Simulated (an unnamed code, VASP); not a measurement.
**Co5Si22 (CoSi2/Si(111) contact) in two plane-wave programs**

One calculation is typed for both programs; each brings its own data sets. How far apart do they land? Of the first pair: The structure shown is the start of the unnamed-code relaxation below; VASP solves that cell, so the two are compared at the walk's first step.

Program: the unnamed code. Level of theory: plane waves, with VASP 6.6.1 beside it; PBE. Results are calculated unless marked as measured.

### 1. The structure

The cell holds 27 atoms: 22 Si and 5 Co. Cell: a = 3.840 Å, b = 3.840 Å, c = 34.893 Å, α = 90.0°, β = 90.0°, γ = 120.0°. The structure's axis is c.

### 2. The unnamed code: relaxation, PBE

The unnamed code runs on its default PAW (the set named soft_2) files.

The two programs are compared at the cell with which this relaxation starts, whose forces are those of its first step.

input.yaml reads:

```yaml
crystal:
  lattice:
    - [3.8402969286, 0.0, 0.0]
    - [-1.9201484643, 3.3257946983, 0.0]
    - [0.0, 0.0, 34.8928299095]
  atoms:
    - { symbol: Si, position: [0.666666667, 0.333333333, 0.0] }
    - { symbol: Co, position: [0.0, 0.0, 0.0211746879] }
    - { symbol: Si, position: [0.333333333, 0.666666667, 0.0423493757] }
    - { symbol: Si, position: [0.0, 0.0, 0.0876490707] }
    - { symbol: Co, position: [0.333333333, 0.666666667, 0.1088237585] }
    - { symbol: Si, position: [0.666666667, 0.333333333, 0.1299984464] }
    - { symbol: Si, position: [0.333333333, 0.666666667, 0.1752981413] }
    - { symbol: Co, position: [0.666666667, 0.333333333, 0.1964728292] }
    - { symbol: Si, position: [0.0, 0.0, 0.2176475171] }
    - { symbol: Si, position: [0.666666667, 0.333333333, 0.262947212] }
    - { symbol: Co, position: [0.0, 0.0, 0.2841218999] }
    - { symbol: Si, position: [0.333333333, 0.666666667, 0.3052965877] }
    - { symbol: Si, position: [0.0, 0.0, 0.3505962827] }
    - { symbol: Co, position: [0.333333333, 0.666666667, 0.3717709705] }
    - { symbol: Si, position: [0.666666667, 0.333333333, 0.3929456584] }
    - { symbol: Si, position: [0.666666667, 0.333333333, 0.4605813304] }
    - { symbol: Si, position: [0.333333333, 0.666666667, 0.4830471874] }
    - { symbol: Si, position: [0.333333333, 0.666666667, 0.5504447585] }
    - { symbol: Si, position: [0.0, 0.0, 0.5729106155] }
    - { symbol: Si, position: [0.0, 0.0, 0.6403081866] }
    - { symbol: Si, position: [0.666666667, 0.333333333, 0.6627740437] }
    - { symbol: Si, position: [0.666666667, 0.333333333, 0.7301716147] }
    - { symbol: Si, position: [0.333333333, 0.666666667, 0.7526374718] }
    - { symbol: Si, position: [0.333333333, 0.666666667, 0.8200350428] }
    - { symbol: Si, position: [0.0, 0.0, 0.8425008999] }
    - { symbol: Si, position: [0.0, 0.0, 0.9098984709] }
    - { symbol: Si, position: [0.666666667, 0.333333333, 0.932364328] }
hamiltonian:
  xc: pbe
kpoints:
  mp_grid: { grid: [10, 10, 1] }
scf:
  occupations: { method: fermi_dirac, width: 0.05 }
  convergence: { dr2_threshold: 1.0e-09 }
output:
  eigenvalues: true
  write_potential: true
  write_density: true
  volumetric_format: npy
relax:
  cell: { fix: [a, b, alpha, beta, gamma] }
  f_tol: 0.02
  max_steps: 60
checkpoint:
  write: b7.run
  compress: false
  write_wavefunctions: false
```

Started as:

```bash
$ dft run input.yaml --threads 4 --pin off --max-ram 8192MiB --backend cpu --events-out ev --progress --plain --runs-dir out
```

Numbers of over 12 decimals in the logs are rounded to 6 here.

The log of the run:

```text
Engine: dft, aarch64-unknown-linux-gnu
Pseudopotentials: kind: paw
Pseudopotential: Si, paw, valence charge 4, recommended cutoff 420 eV (normal), Si.paw
Pseudopotential: Co, paw, valence charge 17, recommended cutoff 420 eV (normal), Co.paw
Functional definition: PBE
  parameter kappa = 0.804
  parameter beta = 0.066725
  exchange = pbe_x(kappa = kappa, mu = beta*pi^2/3)
  correlation = pbe_c(beta = beta)
Crystal: 27 atoms, lattice volume = 445.653 Å³
Basis set: ecut = 420 eV, 8685 PW (Γ), exchange–correlation on 54×54×480 points (8 copies of the dense FFT grid, shifted against one another)
Bands: 114, of which v1, the nominal top of the filled ones, is band 87 counted from 1 (86 counted from 0)
Symmetry: 12 space group operations
Space group: P-3m1 (ITA 164), of the structure as read, at distance tolerance 7.6e-5 Å
k-points: 14 of 100
Non-local potential: Si, projectors of the file, l = 0: 2, l = 1: 2, l = 2: 2
Non-local potential: Co, projectors of the file, l = 0: 3, l = 1: 2, l = 2: 3, l = 3: 1
PAW form: soft (Blöchl's): semilocal exchange-correlation on the pseudo side does not see the compensation charge
PAW one-centre angular grid: Si, 110 points (default); XC on 64 Gauss nodes
PAW one-centre angular grid: Co, 590 points (default); XC on 64 Gauss nodes
Initial density: superposition of atomic densities (neutral atoms: chi_scale 0, normalization atom), corrected by the library's trained network
Initial wavefunctions: pseudopotential atomic-orbital guess
Functional: x = pbe(κ = 0.804, μ = 0.219515), c = pbe(β = 0.066725)
SCF iter   1: F=—  HF=-39623.894694 eV  |F-HF|=—  |Δ(HF+E_count)|=         —  Δρ=6.46e-3  dr2=1.51e0  ethr=1.77e-3  ⟨swp⟩=7.0  Hψ=7124  notcnv=0  defer=82
preconditioner: auto → Kerker (q_TF=auto, 2.330 Å⁻¹)  [metal: Δε(μ)=0.022 eV  Ē_g=7.060 eV  σ=0.050 eV  W_gap=0.11  n_scr=114 (ndim 8)  ℏωp=20.3 eV  f_vac=0.001  D(μ)=8.19/eV (n_scr^D=20)]
SCF iter   2: F=—  HF=-39623.880304 eV  |F-HF|=—  |Δ(HF+E_count)|=   1.44e-2  Δρ=2.86e-3  dr2=9.85e-1  ethr=8.70e-4  ⟨swp⟩=1.2  Hψ=1851  notcnv=0  defer=113
SCF iter   3: F=—  HF=-39623.865189 eV  |F-HF|=—  |Δ(HF+E_count)|=   1.51e-2  Δρ=1.29e-3  dr2=4.99e-1  ethr=5.69e-4  ⟨swp⟩=1.0  Hψ=1372  notcnv=0  defer=131
SCF iter   4: F=—  HF=-39623.853849 eV  |F-HF|=—  |Δ(HF+E_count)|=   1.13e-2  Δρ=1.42e-3  dr2=1.91e-1  ethr=2.88e-4  ⟨swp⟩=2.1  Hψ=1467  notcnv=0  defer=146
SCF iter   5: F=—  HF=-39623.847743 eV  |F-HF|=—  |Δ(HF+E_count)|=   6.11e-3  Δρ=5.63e-4  dr2=5.87e-2  ethr=1.10e-4  ⟨swp⟩=1.9  Hψ=1441  notcnv=0  defer=160
SCF iter   6: F=—  HF=-39623.845781 eV  |F-HF|=—  |Δ(HF+E_count)|=   1.96e-3  Δρ=7.96e-4  dr2=2.25e-2  ethr=3.40e-5  ⟨swp⟩=1.2  Hψ=1815  notcnv=0  defer=204
SCF iter   7: F=—  HF=-39623.844746 eV  |F-HF|=—  |Δ(HF+E_count)|=   1.03e-3  Δρ=6.37e-4  dr2=6.26e-3  ethr=1.30e-5  ⟨swp⟩=1.1  Hψ=1363  notcnv=0  defer=204
SCF iter   8: F=—  HF=-39623.844432 eV  |F-HF|=—  |Δ(HF+E_count)|=   3.14e-4  Δρ=4.08e-4  dr2=2.73e-3  ethr=3.62e-6  ⟨swp⟩=1.6  Hψ=1455  notcnv=0  defer=204
SCF iter   9: F=—  HF=-39623.844160 eV  |F-HF|=—  |Δ(HF+E_count)|=   2.72e-4  Δρ=1.16e-4  dr2=3.79e-4  ethr=1.58e-6  ⟨swp⟩=2.0  Hψ=1622  notcnv=0  defer=204
SCF iter  10: F=—  HF=-39623.844135 eV  |F-HF|=—  |Δ(HF+E_count)|=   2.45e-5  Δρ=7.40e-5  dr2=7.83e-5  ethr=2.19e-7  ⟨swp⟩=2.0  Hψ=1599  notcnv=0  defer=204
SCF iter  11: F=—  HF=-39623.844005 eV  |F-HF|=—  |Δ(HF+E_count)|=   1.30e-4  Δρ=2.44e-5  dr2=5.13e-6  ethr=4.52e-8  ⟨swp⟩=2.0  Hψ=1732  notcnv=0  defer=204
SCF iter  12: F=—  HF=-39623.844150 eV  |F-HF|=—  |Δ(HF+E_count)|=   1.45e-4  Δρ=2.22e-5  dr2=3.05e-6  ethr=2.97e-9  ⟨swp⟩=2.1  Hψ=2585  notcnv=0  defer=208
SCF iter  13: F=—  HF=-39623.844150 eV  |F-HF|=—  |Δ(HF+E_count)|=   1.72e-7  Δρ=5.24e-6  dr2=3.25e-7  ethr=1.76e-9  ⟨swp⟩=2.0  Hψ=1642  notcnv=0  defer=208
SCF iter  14: F=—  HF=-39623.844150 eV  |F-HF|=—  |Δ(HF+E_count)|=   9.28e-9  Δρ=5.41e-6  dr2=1.73e-7  ethr=1.88e-10  ⟨swp⟩=2.0  Hψ=1909  notcnv=0  defer=208
SCF iter  15: F=—  HF=-39623.844150 eV  |F-HF|=—  |Δ(HF+E_count)|=   1.48e-8  Δρ=1.12e-6  dr2=2.24e-8  ethr=9.98e-11  ⟨swp⟩=2.0  Hψ=1902  notcnv=0  defer=208
SCF iter  16: F=—  HF=-39623.844150 eV  |F-HF|=—  |Δ(HF+E_count)|=  9.39e-10  Δρ=1.23e-6  dr2=1.55e-8  ethr=1.29e-11  ⟨swp⟩=2.1  Hψ=1734  notcnv=0  defer=208
SCF iter  17: F=—  HF=-39623.844150 eV  |F-HF|=—  |Δ(HF+E_count)|=  2.84e-10  Δρ=5.43e-7  dr2=2.01e-9  ethr=8.94e-12  ⟨swp⟩=1.0  Hψ=1361  notcnv=0  defer=208
SCF iter  18: F=-39623.844150 eV  HF=-39623.844150 eV  |F-HF|=4.15e-10  |Δ(HF+E_count)|=  5.82e-11  Δρ=1.61e-7  dr2=5.06e-10  ethr=1.00e-12  ⟨swp⟩=15.5  Hψ=10194  notcnv=0
SCF 1 converged in 18 iterations: F = -39623.844150 eV  dr2 = 5.06e-10
  greatest PAW one-centre occupation: 1.000 electrons in one spin orbital (limit 2), on the Co atom at site 13 (counted from 0), in its partial waves of l = 1
[...]
atom   2  Co    -0.00000000    -0.00000000     0.00863671
  atom   3  Si    -0.00000000     0.00000000    -0.00506105
  atom   4  Si     0.00000000    -0.00000000     0.00174684
  atom   5  Co     0.00000000     0.00000000    -0.00135308
  atom   6  Si    -0.00000000     0.00000000     0.00395990
  atom   7  Si     0.00000000    -0.00000000    -0.00025822
  atom   8  Co     0.00000000     0.00000000     0.00000000
  atom   9  Si     0.00000000     0.00000000     0.00025822
  atom  10  Si     0.00000000    -0.00000000    -0.00395990
  atom  11  Co     0.00000000    -0.00000000     0.00135308
  atom  12  Si     0.00000000     0.00000000    -0.00174684
  atom  13  Si     0.00000000    -0.00000000     0.00506105
  atom  14  Co     0.00000000     0.00000000    -0.00863671
  atom  15  Si     0.00000000     0.00000000     0.00232172
  atom  16  Si    -0.00000000     0.00000000    -0.00217086
  atom  17  Si    -0.00000000    -0.00000000     0.00439781
  atom  18  Si     0.00000000     0.00000000     0.00032562
  atom  19  Si    -0.00000000    -0.00000000    -0.00101816
  atom  20  Si     0.00000000     0.00000000    -0.00027607
  atom  21  Si     0.00000000    -0.00000000     0.00014654
  atom  22  Si    -0.00000000     0.00000000    -0.00014654
  atom  23  Si     0.00000000    -0.00000000     0.00027607
  atom  24  Si    -0.00000000     0.00000000     0.00101816
  atom  25  Si     0.00000000    -0.00000000    -0.00032562
  atom  26  Si     0.00000000     0.00000000    -0.00439781
  atom  27  Si    -0.00000000    -0.00000000     0.00217086
  max |Σ_I F_I| component: 1.02e-16 eV/Å
--- Stress (GPa, compression-positive) ---
        0.941645       0.000000       0.000000
        0.000000       0.941645      -0.000000
        0.000000      -0.000000      -0.005768
  P = ⅓ Tr σ = 0.6258 GPa (6.258 kbar)
--- Band table (eV; the first three rows and the last of 14) ---
  k-point 0: bands = [... 83 lower, 10.1586, 10.1586, 10.3739, 10.4522, 10.5306, 10.6305, 10.8172, 10.8540, ... 23 higher]
  k-point 1: bands = [... 83 lower, 9.6784, 9.7716, 10.3137, 10.3240, 10.4296, 10.6215, 10.7782, 10.8573, ... 23 higher]
  k-point 2: bands = [... 83 lower, 8.9942, 9.0790, 9.1154, 9.6292, 10.1219, 10.2187, 10.2359, 10.4463, ... 23 higher]
  k-point 13: bands = [... 83 lower, 7.9192, 7.9276, 8.1288, 8.4240, 8.5259, 9.0413, 9.0527, 10.5003, ... 23 higher]
--- Relaxed structure (5 steps of the walk, 5 accepted, 1 SCFs on fresh bases) ---
  F+E_penalty+E_count = -39624.07228140 eV   max|allowed force component| = 8.637e-3 eV/Å   (the final SCF, on the basis selected at the relaxed cell)
  cell:  # Å, volume = 443.7004 Å³
    - [3.840297, 0, 0]
    - [-1.920148, 3.325795, 0]
    - [0, 0, 34.739982]
  atoms:
    - { symbol: Si, position: [0.666667, 0.333333, 0.0044536] }
    - { symbol: Co, position: [1.7080501853597833e-18, 0, 0.023715] }
    - { symbol: Si, position: [0.333333, 0.666667, 0.040540] }
    - { symbol: Si, position: [7.17109172778878e-19, 0, 0.088715] }
    - { symbol: Co, position: [0.333333, 0.666667, 0.107683] }
    - { symbol: Si, position: [0.666667, 0.333333, 0.130110] }
    - { symbol: Si, position: [0.333333, 0.666667, 0.174901] }
    - { symbol: Co, position: [0.666667, 0.333333, 0.196473] }
    - { symbol: Si, position: [2.6721262171383365e-19, 0, 0.218045] }
    - { symbol: Si, position: [0.666667, 0.333333, 0.262836] }
    - { symbol: Co, position: [7.669098813300387e-19, 0, 0.285262] }
    - { symbol: Si, position: [0.333333, 0.666667, 0.304230] }
    - { symbol: Si, position: [1.2168614857845645e-18, 0, 0.352406] }
    - { symbol: Co, position: [0.333333, 0.666667, 0.369231] }
    - { symbol: Si, position: [0.666667, 0.333333, 0.388492] }
    - { symbol: Si, position: [0.666667, 0.333333, 0.457028] }
    - { symbol: Si, position: [0.333333, 0.666667, 0.480000] }
    - { symbol: Si, position: [0.333333, 0.666667, 0.548213] }
    - { symbol: Si, position: [-1.1135297870935513e-18, 0, 0.571255] }
    - { symbol: Si, position: [-6.193861507552613e-19, 0, 0.639387] }
    - { symbol: Si, position: [0.666667, 0.333333, 0.662411] }
    - { symbol: Si, position: [0.666667, 0.333333, 0.730535] }
    - { symbol: Si, position: [0.333333, 0.666667, 0.753558] }
    - { symbol: Si, position: [0.333333, 0.666667, 0.821691] }
    - { symbol: Si, position: [1.5008308316088237e-18, 0, 0.844733] }
    - { symbol: Si, position: [2.0494557991491765e-18, 0, 0.912946] }
    - { symbol: Si, position: [0.666667, 0.333333, 0.935918] }
```

Elapsed: 1.9 min, on 4 threads of Arm Neoverse V2, shared host; peak memory 1.7 GiB.

Reading the cycles: dr2 is the Hartree energy of the density residual (eV), the measure of convergence; HF is the Harris–Foulkes estimate of the energy, which meets the free energy F at convergence.

(Continued in part 2 of 3.)

[Lines on the potential files, build, host, timing and source positions are cut from VASP's logs without a mark.]

[Logs are printed without paths, hosts, clocks, repeated set-up lines and the standing remarks that a program may print on its own settings, such as how far it seeks lower states.]

[Hosts, paths, dates, database ids (printed as entryN), source tags and the programs' standing remarks are cut or masked in the printed files.]

[VASP runs that did not converge can be left out without a line of their own.]
